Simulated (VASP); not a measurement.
Crystal: Mg2TiN2.

```xyz
10
Lattice="3.5413 0.0000 0.0000 -1.7707 3.0669 0.0000 0.0000 0.0000 11.9160" Properties=species:S:1:pos:R:3 pbc="T T T"
Mg    0.0000    2.0446    7.3598
Mg    1.7707    1.0223    1.4018
Mg    0.0000    2.0446   10.5142
Mg    1.7707    1.0223    4.5562
Ti    0.0000    0.0000    2.9790
Ti    0.0000    0.0000    8.9370
N     0.0000    0.0000    0.0000
N     0.0000    0.0000    5.9580
N     0.0000    2.0446    2.9790
N     1.7707    1.0223    8.9370
```

The cell was built by a generator and needn't be a form met in nature.

| Property | Result |
| --- | --- |
| Program | VASP 6.6.1 |
| Task | relaxation of cell and atoms |
| Functional | PBE |
| Potentials or basis | VASP PAW PBE potentials, release 64 (Mg, Ti_sv, N) |
| Cutoff | 520 eV |
| k mesh | 5 × 5 × 2 |
| Occupations | gaussian, width 0.15 eV |
| Spin | no spin polarisation |

At the start: pressure -2.9 GPa; volume 12.94 Å³/atom.

**Question.** How do energy, volume and symmetry change on relaxing?

**Answer.** Over 12 steps the energy falls by 748.7 meV/atom and the volume is 13.85 Å³/atom (+7.0 %); space group P6_3/mmc (No. 194, to 0.05 Å).

The path:
```tsv
step	energy change (eV)	largest force (eV/Å)	pressure (GPa)	volume (Å³)
1	0.0000	5.3038	-2.94	129.42
2	-4.2935	2.7870	-4.68	125.00
3	-5.3404	0.0060	-1.08	121.57
4	-5.3455	0.1919	-1.59	121.79
5	-5.9671	0.4700	7.47	118.47
6	-6.0276	0.9528	14.59	116.26
7	-6.3151	0.9431	14.37	118.14
8	-6.8729	0.9236	13.84	123.36
9	-6.1910	0.6284	17.06	132.11
10	-6.9249	0.9369	14.99	125.95
11	-7.4040	0.3539	5.30	133.70
12	-7.4867	0.0441	0.49	138.52
```

Final structure:
```xyz
10
Lattice="3.3065 0.0000 0.0000 -1.6533 2.8636 0.0000 0.0000 0.0000 14.6294" Properties=species:S:1:pos:R:3 pbc="T T T"
Mg    0.0000    1.9090    8.3320
Mg    1.6533    0.9545    1.0173
Mg    0.0000    1.9090   13.6121
Mg    1.6533    0.9545    6.2974
Ti    0.0000    0.0000    3.6574
Ti    0.0000    0.0000   10.9721
N     0.0000    0.0000    0.0000
N     0.0000    0.0000    7.3147
N     0.0000    1.9090    3.6574
N     1.6533    0.9545   10.9721
```

Caveat: the k mesh is coarse (spacing up to 0.41 Å⁻¹), so the values aren't converged; the relaxation stopped at a loose force limit of 0.08 eV/Å, so its end isn't a converged minimum.

Time and hardware: the PBE cell relaxation behind this (10 atoms in its input) took 3.1 min of wall time on one MPI rank of Intel Xeon 6975P-C (Granite Rapids). The command was `mpirun -np 1 vasp_std > vasp.out`. The host was shared with other jobs.
